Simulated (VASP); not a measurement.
Computed with PBEsol GGA, VASP's PBE PAW potentials (set 64) (plane waves; VASP).

Input for VASP

INCAR:
```
# general
SYSTEM   =  Na2CN2
PREC     =  Accurate
ENCUT    =  520   # plane-wave cut-off (eV)
LREAL    =  .FALSE.   # projection in real space or not
LASPH    =  .TRUE.   # aspherical one-centre terms
NBANDS   =  54

# electronic loop
EDIFF    =  1E-7   # SCF stop (eV)
NELM     =  100   # most electronic steps
ALGO     =  Normal   # blocked Davidson

# smearing
ISMEAR   =  0
SIGMA    =  0.01   # width (eV)

# functional
GGA      =  PS

# output
LWAVE    =  .FALSE.
LCHARG   =  .FALSE.
NEDOS    =  1001   # DOS grid

# other
LOPTICS  =  .TRUE.
CSHIFT   =  0.1
```

File POSCAR:
```
Na2CN2
3.519460
  0.7106082810  -0.7035873543   0.0008905387
  0.7106082810   0.7035873543   0.0008905387
 -0.5289190198   0.0000000000   1.4789012067
Na C N
2 1 2
Cart
  0.0961807208   0.0000000000   1.0215321886
  0.7961168213   0.0000000000   0.4591500956
  0.0000000000   0.0000000000   0.0000000000
  0.1021494755   0.0000000000   0.3378236952
  0.7901480667  -0.0000000000   1.1428585889
```

KPOINTS:
```
Automatic mesh
0
Gamma
8 8 6
0 0 0
```

POTCAR, in this order: Na_pv C N (PBE.64 set). Program: vasp_std.

What will the output report for the number of irreducible k-points (NKPTS), largest plane-wave count, number of space-group operations, FFT grid (NGX, NGY, NGZ)?

```yaml
number of irreducible k-points (NKPTS): 114
largest_plane_wave_count: 1757
number_of_space_group_operations: 4
FFT grid (NGX, NGY, NGZ): 28 × 28 × 42
```

The structure comes from a computed database's Na2CN2 entry (C2/m); how it stands against other phases isn't given here. It was relaxed first.
